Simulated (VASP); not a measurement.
Output of a VASP run:

File OUTCAR:
```
 ion  position               nearest neighbor table
   1  0.750  0.750  0.750-   3 2.76   3 2.76   3 2.76   3 2.76   2 3.19   2 3.19   2 3.19   2 3.19
                             2 3.19   2 3.19
   2  0.250  0.250  0.250-   3 2.76   3 2.76   3 2.76   3 2.76   1 3.19   1 3.19   1 3.19   1 3.19
                             1 3.19   1 3.19
   3  0.000  0.000  0.000-   1 2.76   1 2.76   1 2.76   1 2.76   2 2.76   2 2.76   2 2.76   2 2.76
  LATTYP: Found a face centered cubic cell.
 ALAT       =     6.3826000000
 Subroutine PRICEL returns:
 Original cell was already a primitive cell.
 Subroutine GETGRP returns: Found 48 space group operations
The static configuration has the point symmetry O_h .
The dynamic configuration has the point symmetry O_h .
 Subroutine INISYM returns: Found 48 space group operations
 Subroutine IBZKPT returns following result:
 Found     35 irreducible k-points:

 Following reciprocal coordinates:
            Coordinates               Weight
  0.000000  0.000000  0.000000      1.000000
  0.111111  0.000000  0.000000      8.000000
  0.222222  0.000000  0.000000      8.000000
  0.333333  0.000000  0.000000      8.000000
  0.444444  0.000000  0.000000      8.000000
  0.111111  0.111111  0.000000      6.000000
  0.222222  0.111111  0.000000     24.000000
  0.333333  0.111111  0.000000     24.000000
  0.444444  0.111111  0.000000     24.000000
 -0.444444  0.111111  0.000000     24.000000
 -0.333333  0.111111  0.000000     24.000000
 -0.222222  0.111111  0.000000     24.000000
 -0.111111  0.111111  0.000000     12.000000
  0.222222  0.222222  0.000000      6.000000
  0.333333  0.222222  0.000000     24.000000
  0.444444  0.222222  0.000000     24.000000
 -0.444444  0.222222  0.000000     24.000000
 -0.333333  0.222222  0.000000     24.000000
 -0.222222  0.222222  0.000000     12.000000
  0.333333  0.333333  0.000000      6.000000
  0.444444  0.333333  0.000000     24.000000
 -0.444444  0.333333  0.000000     24.000000
 -0.333333  0.333333  0.000000     12.000000
  0.444444  0.444444  0.000000      6.000000
 -0.444444  0.444444  0.000000     12.000000
  0.333333  0.222222  0.111111     24.000000
  0.444444  0.222222  0.111111     48.000000
 -0.444444  0.222222  0.111111     48.000000
  0.444444  0.333333  0.111111     24.000000
 -0.444444  0.333333  0.111111     48.000000
 -0.333333  0.333333  0.111111     48.000000
 -0.222222  0.333333  0.111111     24.000000
 -0.444444  0.444444  0.111111     24.000000
 -0.333333  0.444444  0.111111     24.000000
 -0.333333  0.444444  0.222222     24.000000
   k-points           NKPTS =     35   k-points in BZ     NKDIM =     35   number of bands    NBANDS=     13
   number of dos      NEDOS =    301   number of ions     NIONS =      3
   total plane-waves  NPLWV =  21952
   dimension x,y,z NGX =    28 NGY =   28 NGZ =   28
   dimension x,y,z NGXF=    56 NGYF=   56 NGZF=   56
   ions per type =               2   1
   PREC   = accura    normal or accurate (medium, high low for compatibility)
   ISTART =      0    job   : 0-new  1-cont  2-samecut
   ICHARG =      2    charge: 1-file 2-atom 10-const
   ISPIN  =      1    spin polarized calculation?
   LNONCOLLINEAR =      F non collinear calculations
   LSORBIT =      F    spin-orbit coupling
   INIWAV =      1    electr: 0-lowe 1-rand  2-diag
   ENCUT  =  300.0 eV  22.05 Ry    4.70 a.u.   6.37  6.37  6.37*2*pi/ulx,y,z
   NELM   =    100;   NELMIN=  2; NELMDL= -5     # of ELM steps
   EDIFF  = 0.1E-05   stopping-criterion for ELM
   LREAL  =      F    real-space projection
   NLSPLINE    = F    spline interpolate recip. space projectors
   LMAXMIX     =    4 max onsite mixed and CHGCAR
   VOSKOWN=      0    Vosko Wilk Nusair interpolation
   EDIFFG = 0.1E-04   stopping-criterion for IOM
   NSW    =      0    number of steps for IOM
   NBLOCK =      1;   KBLOCK =      1    inner block; outer block
   IBRION =     -1    ionic relax: 0-MD 1-quasi-New 2-CG
   NFREE  =      0    steps in history (QN), initial steepest desc. (CG)
   ISIF   =      2    stress and relaxation
...
```

OSZICAR:
```
       N       E                     dE             d eps       ncg     rms          rms(c)
DAV:   1     0.654718334962E+02    0.65472E+02   -0.70338E+03   925   0.167E+03
DAV:   2    -0.133418348284E+01   -0.66806E+02   -0.64505E+02   940   0.319E+02
DAV:   3    -0.865851943196E+01   -0.73243E+01   -0.73076E+01  1140   0.839E+01
DAV:   4    -0.882741322931E+01   -0.16889E+00   -0.16886E+00  1045   0.133E+01
DAV:   5    -0.883099030115E+01   -0.35771E-02   -0.35770E-02  1129   0.199E+00    0.324E+00
DAV:   6    -0.843509059534E+01    0.39590E+00   -0.56594E-01  1090   0.407E+00    0.170E+00
DAV:   7    -0.835366578439E+01    0.81425E-01   -0.27898E-01  1115   0.358E+00    0.535E-01
DAV:   8    -0.835447193451E+01   -0.80615E-03   -0.17249E-02  1095   0.214E+00    0.125E-01
DAV:   9    -0.835439455213E+01    0.77382E-04   -0.10618E-03  1135   0.598E-01    0.243E-02
DAV:  10    -0.835441509255E+01   -0.20540E-04   -0.54721E-05  1015   0.817E-02    0.107E-02
DAV:  11    -0.835442159389E+01   -0.65013E-05   -0.12747E-05  1025   0.424E-02    0.264E-03
DAV:  12    -0.835442178588E+01   -0.19199E-06   -0.12089E-06   825   0.133E-02
   1 F= -.83544218E+01 E0= -.83545395E+01  d E =0.353151E-03
```

OUTCAR:
```
------------------------ aborting loop because EDIFF is reached ----------------------------------------
  FORCE on cell =-STRESS in cart. coord.  units (eV):
  Direction    XX          YY          ZZ          XY          YZ          ZX
  --------------------------------------------------------------------------------------
  Total        0.1010946      0.1010946      0.1010946      0.0000000      0.0000000      0.0000000
  in kB        2.4917576      2.4917576      2.4917576      0.0000000      0.0000000      0.0000000
  external PRESSURE =       2.4917576 kB  Pullay stress =       0.0000000 kB
  volume of cell :       65.00
      direct lattice vectors                 reciprocal lattice vectors
     0.000000000  3.191300000  3.191300000    -0.156675963  0.156675963  0.156675963
     3.191300000  0.000000000  3.191300000     0.156675963 -0.156675963  0.156675963
     3.191300000  3.191300000  0.000000000     0.156675963  0.156675963 -0.156675963
  FREE ENERGIE OF THE ION-ELECTRON SYSTEM (eV)
  ---------------------------------------------------
  free  energy   TOTEN  =        -8.3544217859 eV

  energy  without entropy=       -8.3547749366  energy(sigma->0) =       -8.35453950
```
(Selected blocks of OUTCAR.)

### POSCAR
```
Mg2Ge
1
    0.0000000000     3.1913000000     3.1913000000
    3.1913000000     0.0000000000     3.1913000000
    3.1913000000     3.1913000000     0.0000000000
Mg Ge
2 1
Direct
  0.7500000000   0.7500000000   0.7500000000
  0.2500000000   0.2500000000   0.2500000000
  0.0000000000   0.0000000000   0.0000000000
```

Write an INCAR and KPOINTS that could have produced this output.

This is not unique; one that fits is the input of the run itself, PBE GGA, plane waves, VASP's PBE PAW potentials (set 64).

INCAR:
```
! general
SYSTEM  = Mg2Ge
PREC    = Accurate
ENCUT   = 300
LREAL   = .FALSE.
LASPH   = .TRUE.   ! aspherical one-centre terms

! electronic loop
EDIFF   = 1E-6
NELM    = 100   ! most electronic steps
ALGO    = Normal   ! blocked Davidson
LMAXMIX = 4   ! l cut-off of mixed one-centre charges

! smearing
ISMEAR  = 1
SIGMA   = 0.1

! functional
GGA     = PE

! ions
ISIF    = 2

! output
LWAVE   = .FALSE.
LCHARG  = .FALSE.
```

File KPOINTS:
```
Automatic mesh
0
Gamma
9 9 9
0 0 0
```

POTCAR, in this order: Mg Ge_d (PBE.64 set). Program: vasp_std.

At this cut-off the stress carries a Pulay error, which pulls relaxed volumes low.

The structure comes from a computed database's Mg2Ge entry; how it stands against other phases isn't given here. The cell was not relaxed at this level.
